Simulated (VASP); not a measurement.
These are PBEsol GGA, VASP's PBE PAW potentials (set 64) (plane waves; VASP) values and carry that method's errors.

VASP input:

### POSCAR
```
Be2C
1
    0.0000000000     2.0975289758     2.0975289758
    2.0975289758     0.0000000000     2.0975289758
    2.0975289758     2.0975289758     0.0000000000
Be C
2 1
Direct
  0.2500000000   0.2500000000   0.2500000000
  0.7500000000   0.7500000000   0.7500000000
  0.0000000000   0.0000000000   0.0000000000
```

KPOINTS:
```
kpoints
0
Gamma
9 9 9
```

**INCAR**
```
! general
SYSTEM  = Be2C
PREC    = Accurate
ENCUT   = 620
LREAL   = .False.
LASPH   = .True.

! electronic loop
EDIFF   = 1E-6
NELM    = 100
ALGO    = Normal

! smearing
ISMEAR  = 0
SIGMA   = 0.05

! functional
GGA     = PS

! ions
IBRION  = 2
NSW     = 40
ISIF    = 3
EDIFFG  = -0.02
PSTRESS = 300

! output
LWAVE   = .False.
LCHARG  = .False.
```

POTCAR, in this order: Be C (PBE.64 set). Program: vasp_std.

**Question.** What will the output report for the number of irreducible k-points (NKPTS), largest plane-wave count, number of space-group operations, FFT grid (NGX, NGY, NGZ)?

**Answer.** 
```yaml
number of irreducible k-points (NKPTS): 35
largest_plane_wave_count: 656
number_of_space_group_operations: 48
FFT grid (NGX, NGY, NGZ): 24 × 24 × 24
```

The compound is Be2C in the antifluorite structure. This run relaxes it under an external pressure of 30 GPa. Symmetry was kept, so distortions that lower it aren't found.
